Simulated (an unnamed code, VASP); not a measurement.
**Cross-check of GaN between VASP and the unnamed code**

Wanted: the spread between two codes on one cell, functional and k mesh. The cell is taken from a series of runs on this material, whose earlier steps may have relaxed, scaled, displaced or heated it; both programs get it as it stands.

Calculated with the unnamed code; plane waves, with VASP 6.6.1 beside it; HSE06.

### Step 1. Starting point

The structure is tetragonal, space group I-4m2 (No. 119). Conventional cell: a = 3.149 Å, b = 3.149 Å, c = 4.546 Å, α = 90.00°, β = 90.00°, γ = 90.00°. Nearest to Ga lie 4 N at 1.94 Å. Nearest to N lie 4 Ga at 1.94 Å. Farther neighbours and most contacts between anions are not listed.

### Step 2. The unnamed code: single point, HSE06

The unnamed code runs on its PAW soft_1 files.

A single point takes one fixed geometry, so differences don't come from the geometry; what else differs is listed under the comparison.

The input, input.yaml:

```yaml
crystal:
  lattice:
    - [3.14889993, 0.0, 0.0]
    - [0.0, 3.14889993, 0.0]
    - [0.0, 0.0, 4.5463365993]
  atoms:
    - { symbol: Ga, position: [0.0, 0.0, 0.0] }
    - { symbol: Ga, position: [0.5, 0.5, 0.5] }
    - { symbol: "N", position: [0.5, 0.0, 0.75] }
    - { symbol: "N", position: [0.0, 0.5, 0.25] }
kpoints:
  mp_grid: { grid: [6, 6, 4] }
scf:
  occupations: { method: fermi_dirac, width: 0.02 }
hamiltonian:
  xc: hse06
  pseudopotentials: { kind: paw, paw: { folder: soft_1 } }
basis:
  ecutwfc: 600
output:
  forces: true
  stress: true
```

Launch:

```sh
dft run input.yaml --threads 8 --pin off --max-ram 18432MiB --backend cpu --events-out ev --progress --plain --runs-dir out
```

Numbers of over 12 decimals in the logs are rounded to 6 here.

The program printed:

```text
Warning: output.stress: scf.convergence.dr2_threshold = 1e-7 eV (the SCF's general default) is looser than the 4e-10 eV advised for a printed stress (1e-10 eV for each atom of the cell: 4). What an SCF threshold leaves in a stress goes as its square root, and in the free energy as the threshold itself, and one threshold admits the most on a small cell: [figures from the program's tests cut] Set scf.convergence.dr2_threshold to 4e-10 eV or tighter. The threshold is an SCF's pass mark: one that does not reach it within its budget of iterations ends unconverged, or closes short of it on a stop that the run arms, and scf.convergence.dr2_threshold's page says what that costs each kind of run
Warning: output.stress: scf.exx.energy_threshold = 1e-6 eV is looser than the 4e-8 eV advised for a stress under a hybrid functional (1e-8 eV for each atom of the cell: 4). Every SCF of the exchange loop can meet its threshold on dr2 while the loop round them stops early: no threshold on dr2 bounds what that leaves in the stress. Set scf.exx.energy_threshold to 4e-8 eV or tighter. The threshold is the loop's pass mark: a loop that does not reach it within its budget of cycles ends unconverged, and scf.exx.energy_threshold's page has the law
Engine: dft, aarch64-unknown-linux-gnu
Pseudopotentials: kind: paw
Pseudopotential: Ga, paw, valence charge 13, recommended cutoff 420 eV (normal), soft_1/Ga.paw
Pseudopotential: N, paw, valence charge 5, recommended cutoff 420 eV (normal), soft_1/N.paw
Functional definition: HSE06
  parameter a = 0.25
  parameter omega = 0.11/bohr
  exchange = pbe_x - a*pbe_x_sr(omega) + a*exact_x_sr(omega)
  correlation = pbe_c
Crystal: 4 atoms, lattice volume = 45.080 Å³
Basis set: ecut = 600 eV, 1483 PW (Γ), exchange–correlation on 54×54×80 points (8 copies of the dense FFT grid, shifted against one another)
Bands: 22, of which v1, the nominal top of the filled ones, is band 18 counted from 1 (17 counted from 0)
Symmetry: 16 space group operations
Space group: I-4m2 (ITA 119), of the structure as read, at distance tolerance 3.6e-5 Å
k-points: 30 of 144 (time reversal used)
Non-local potential: Ga, projectors of the file, l = 0: 2, l = 1: 2, l = 2: 3, l = 3: 1
Non-local potential: N, projectors of the file, l = 0: 2, l = 1: 2, l = 2: 1
PAW form: soft (Blöchl's): semilocal exchange-correlation on the pseudo side does not see the compensation charge
PAW frozen core: Ga, regenerated for the run's functional, and the local potential with it (the file was generated under x = pbe(κ = 0.804, μ = 0.219515), c = pbe(β = 0.066725))
PAW frozen core: N, regenerated for the run's functional, and the local potential with it (the file was generated under x = pbe(κ = 0.804, μ = 0.219515), c = pbe(β = 0.066725))
PAW one-centre angular grid: Ga, 590 points (default); XC on 64 Gauss nodes
PAW one-centre angular grid: N, 110 points (default); XC on 64 Gauss nodes
Initial density: superposition of atomic densities (chi_scale 0.1, normalization cell, long waves kept (reshape's long-wave potential 0.00 eV rms))
Initial wavefunctions: pseudopotential atomic-orbital guess
Functional: x = pbe(κ = 0.804, μ = 0.219515), c = pbe(β = 0.066725), warm-up for x = pbe(κ = 0.804, μ = 0.219515) + 0.25 (exact − pbe) at short range (hse, ω = 0.207870 Å⁻¹), c = pbe(β = 0.066725); HSE06 as pw.x's `hse` composes it (authors' and Libxc's form: `xc: wpbeh`)
SCF iter   1: F=—  HF=-8337.041059 eV  |F-HF|=—  |Δ(HF+E_count)|=         —  Δρ=1.16e-1  dr2=5.28e0  ethr=1.00e-1  ⟨swp⟩=4.3  Hψ=1803  notcnv=0
preconditioner: auto → none  [insulator: Δε(μ)=2.642 eV  Ē_g=16.938 eV  σ=0.020 eV  W_gap=1.00  n_scr=14 (ndim 8)  ℏωp=33.2 eV  f_vac=0.000  D(μ)=0.00/eV (n_scr^D=0)]
iter 2 solved again at ethr=1.14e-3 eV; its pass at ethr=1.47e-2 eV (dr2=4.11e-1 eV) is discarded
SCF iter   2: F=—  HF=-8335.839899 eV  |F-HF|=—  |Δ(HF+E_count)|=    1.20e0  Δρ=3.96e-2  dr2=3.99e-1  ethr=1.14e-3  ⟨swp⟩=2.4  Hψ=2973  notcnv=0
SCF iter   3: F=—  HF=-8335.781947 eV  |F-HF|=—  |Δ(HF+E_count)|=   5.80e-2  Δρ=1.05e-2  dr2=2.00e-2  ethr=1.11e-3  ⟨swp⟩=3.1  Hψ=1413  notcnv=0  defer=3
SCF iter   4: F=—  HF=-8335.786649 eV  |F-HF|=—  |Δ(HF+E_count)|=   4.70e-3  Δρ=1.52e-3  dr2=6.86e-4  ethr=5.56e-5  ⟨swp⟩=4.8  Hψ=1966  notcnv=0  defer=6
SCF iter   5: F=-8335.786541 eV  HF=-8335.786576 eV  |F-HF|=3.53e-5  |Δ(HF+E_count)|=   7.29e-5  Δρ=3.26e-4  dr2=2.89e-5  ethr=1.90e-6  ⟨swp⟩=4.0  Hψ=1988  notcnv=0  defer=1
SCF 1 stopped early in 5 iterations: F = -8335.786541 eV  dr2 = 2.89e-5
  greatest PAW one-centre occupation: 0.995 electrons in one spin orbital (limit 2), on the Ga atom at site 1 (counted from 0), in its partial waves of l = 2
Initial density: handed on by an earlier stage of this run
Initial wavefunctions: those handed on with the density
Functional: x = pbe(κ = 0.804, μ = 0.219515) + 0.25 (exact − pbe) at short range (hse, ω = 0.207870 Å⁻¹), c = pbe(β = 0.066725); HSE06 as pw.x's `hse` composes it (authors' and Libxc's form: `xc: wpbeh`)
Exchange kernel: α = 0.2500, screened, ω = 0.2079 Å⁻¹, Wigner–Seitz truncation, v(0) = 1043.6245 eV·Å³, q-mesh 6×6×4, nearest image of the exchange supercell L = 18.19 Å, pair-density grid 20×20×30, without the augmentation charges, whose exchange is taken in its separable form by FFT convolution over the k-point mesh (sized by the pseudopotential files, 25×25×40 at the most), smooth part of the exact exchange by density-matrix convolution
Frozen-core exchange: fock
SCF iter   1: F=—  HF=-8336.800914 eV  |F-HF|=—  |Δ(HF+E_count)|=         —  Δρ=1.95e-2  dr2=6.82e-2  ethr=8.02e-7  ⟨swp⟩=8.6  Hψ=3581  notcnv=0
preconditioner: auto → none  [insulator: Δε(μ)=2.993 eV  Ē_g=19.748 eV  σ=0.020 eV  W_gap=1.00  n_scr=14 (ndim 8)  ℏωp=33.2 eV  f_vac=0.001  D(μ)=0.00/eV (n_scr^D=0)]
SCF iter   2: F=—  HF=-8336.771872 eV  |F-HF|=—  |Δ(HF+E_count)|=   2.90e-2  Δρ=3.73e-3  dr2=8.08e-3  ethr=8.02e-7  ⟨swp⟩=5.0  Hψ=2891  notcnv=0
SCF iter   3: F=—  HF=-8336.786200 eV  |F-HF|=—  |Δ(HF+E_count)|=   1.43e-2  Δρ=3.34e-3  dr2=2.75e-3  ethr=8.02e-7  ⟨swp⟩=5.0  Hψ=2753  notcnv=0
SCF iter   4: F=—  HF=-8336.785847 eV  |F-HF|=—  |Δ(HF+E_count)|=   3.53e-4  Δρ=1.07e-3  dr2=2.96e-4  ethr=8.02e-7  ⟨swp⟩=4.0  Hψ=2009  notcnv=0
SCF iter   5: F=—  HF=-8336.786380 eV  |F-HF|=—  |Δ(HF+E_count)|=   5.33e-4  Δρ=5.15e-4  dr2=9.23e-5  ethr=7.60e-7  ⟨swp⟩=4.0  Hψ=2137  notcnv=0
SCF iter   6: F=-8336.786341 eV  HF=-8336.786341 eV  |F-HF|=4.39e-7  |Δ(HF+E_count)|=   3.90e-5  Δρ=3.90e-5  dr2=2.36e-6  ethr=2.51e-7  ⟨swp⟩=3.0  Hψ=1575  notcnv=0
SCF 2 stopped early in 6 iterations: F = -8336.786341 eV  dr2 = 2.36e-6
hybrid outer 1: dexx = +1.769e-2 eV, tail = 7.28e-5 eV
Exchange kernel: α = 0.2500, screened, ω = 0.2079 Å⁻¹, Wigner–Seitz truncation, v(0) = 1043.6245 eV·Å³, q-mesh 6×6×4, nearest image of the exchange supercell L = 18.19 Å, pair-density grid 20×20×30, without the augmentation charges, whose exchange is taken in its separable form by FFT convolution over the k-point mesh (sized by the pseudopotential files, 25×25×40 at the most), smooth part of the exact exchange by density-matrix convolution
Frozen-core exchange: fock
SCF iter   1: F=—  HF=-8336.785634 eV  |F-HF|=—  |Δ(HF+E_count)|=         —  Δρ=1.16e-4  dr2=4.63e-6  ethr=1.01e-6  ⟨swp⟩=4.7  Hψ=1600  notcnv=0
preconditioner: auto → none  [insulator: Δε(μ)=3.037 eV  Ē_g=19.563 eV  σ=0.020 eV  W_gap=1.00  n_scr=14 (ndim 8)  ℏωp=33.2 eV  f_vac=0.001  D(μ)=0.00/eV (n_scr^D=0)]
SCF iter   2: F=—  HF=-8336.785634 eV  |F-HF|=—  |Δ(HF+E_count)|=   6.60e-7  Δρ=4.33e-5  dr2=7.25e-7  ethr=1.27e-8  ⟨swp⟩=4.0  Hψ=1829  notcnv=0
SCF iter   3: F=—  HF=-8336.785634 eV  |F-HF|=—  |Δ(HF+E_count)|=   1.65e-7  Δρ=1.02e-5  dr2=2.16e-7  ethr=1.85e-9  ⟨swp⟩=3.3  Hψ=1519  notcnv=0
SCF iter   4: F=—  HF=-8336.785636 eV  |F-HF|=—  |Δ(HF+E_count)|=   2.07e-6  Δρ=1.91e-5  dr2=1.10e-7  ethr=9.94e-11  ⟨swp⟩=5.0  Hψ=2732  notcnv=0
SCF iter   5: F=—  HF=-8336.785636 eV  |F-HF|=—  |Δ(HF+E_count)|=   3.73e-8  Δρ=2.01e-6  dr2=1.96e-8  ethr=9.94e-11  ⟨swp⟩=3.0  Hψ=1739  notcnv=0
SCF iter   6: F=-8336.785636 eV  HF=-8336.785636 eV  |F-HF|=6.30e-9  |Δ(HF+E_count)|=   9.76e-8  Δρ=4.35e-6  dr2=9.94e-9  ethr=2.51e-12  ⟨swp⟩=5.0  Hψ=2235  notcnv=0
SCF 3 converged in 6 iterations: F = -8336.785636 eV  dr2 = 9.94e-9
  Residual-converged pass: ⟨swp⟩=2.1  Hψ=1103  notcnv=0  max |occ|·‖R‖ = 2.4e-6 eV (tolerance 2.4e-6 eV)  dr2=9.93e-9  dr2_onsite=5.36e-10  max |Δocc| = 0.0e0
hybrid outer 2: dexx = +1.785e-6 eV, tail = 7.64e-8 eV, Δε = 4.13e-3 eV (about 1.49e-4 eV left of the loop's levels)
hybrid SCF converged: 2 outer / 12 inner (+5 warm-up), last move |dexx| = 1.79e-6 eV, tail = 7.64e-8 eV
Stability not checked: this state was not tested for a lower state beside it, because the functional holds exact exchange (a hybrid, or Hartree-Fock), whose exchange loop this test does not read (fock_operator; see scf.lower_state_search)
Free energy (F): -8336.785635 eV
Frozen-core exchange: fock
Harris-Foulkes:  -8336.785635 eV  (|F-HF|=6.30e-9)
Internal energy: -8336.785635 eV  (E = F + TS)
E sigma→0 (E₀):  -8336.785635 eV
Fermi energy:    10.591054 eV
--- Per-component energies (eV) ---
  E_band       = -86.420754
  E_kinetic    = 480.931889
  E_local      = -2810.516640  (includes V_loc(G=0)·N_el)
  E_nonlocal   = -108.427241
  E_hartree    = 1793.046254
  E_xc         = -197.174263
  E_vxc        = -209.540203  (∫ρ·V_xc dr)
  E_exx        = -124.096113  (= α·E_x^exact, valence–valence)
  E_paw        = -4179.464437  (= ΣΔE_a)
  E_vpaw       = -776.769157  (= ΣTr[D̂ρ^β])
  E_aug_tail   = 0.000002  (compensation charges beyond the density's cutoff)
  E_ewald      = -3191.265296
  E_core_change = 0.180208  (= ΣΔE_core)
  E_smearing   = -0.000000  (= −TS)
  E_closure    = 0.000000  (closes the sum)
  Σ components = -8336.785635   (vs F -8336.785635, Δ=0.00e0)
--- Forces (eV/Å), atoms counted from 1 ---
  atom   1  Ga     0.00000000    -0.00000000    -0.00000000
  atom   2  Ga     0.00000000    -0.00000000    -0.00000000
  atom   3  N      0.00000000    -0.00000000    -0.00000000
  atom   4  N      0.00000000    -0.00000000    -0.00000000
  max |Σ_I F_I| component: 5.07e-16 eV/Å
--- Stress (GPa, compression-positive) ---
        2.867859       0.000000       0.000000
        0.000000       2.867859       0.000000
        0.000000      -0.000000      -0.062933
  P = ⅓ Tr σ = 1.8909 GPa (18.909 kbar)
--- Band table (eV; the first three rows and the last of 30) ---
  k-point 0: bands = [... 14 lower, 6.1873, 8.9665, 9.0646, 9.0646, 12.1030, 13.5884]
  k-point 1: bands = [... 14 lower, 6.5435, 7.4966, 8.5545, 8.5545, 13.5798, 14.1644]
  k-point 2: bands = [... 14 lower, 7.4762, 7.4762, 7.4762, 7.4762, 14.9511, 14.9511]
  k-point 29: bands = [... 14 lower, 4.9494, 4.9494, 5.1178, 5.1178, 16.4719, 16.4719]
  guard bands above this table: 2 of the run's 22 bands. The solve was not asked for them (output.publish_guard_bands: true or output.eigenvalues: true publishes all)
```

Together with a second run for the bands (not shown), it took 9.8 min on 8 threads of Arm Neoverse N1, shared host.

The run ends at a pressure of 1.89 GPa.

(Continued in part 2 of 2.)

[Lines on the potential files, build, host, timing and source positions are cut from VASP's logs without a mark.]

[Logs are printed without paths, hosts, clocks, repeated set-up lines and the standing remarks that a program may print on its own settings, such as how far it seeks lower states.]

[Hosts, paths, dates, database ids (printed as entryN), source tags and the programs' standing remarks are cut or masked in the printed files.]

[VASP runs that did not converge can be left out without a line of their own.]
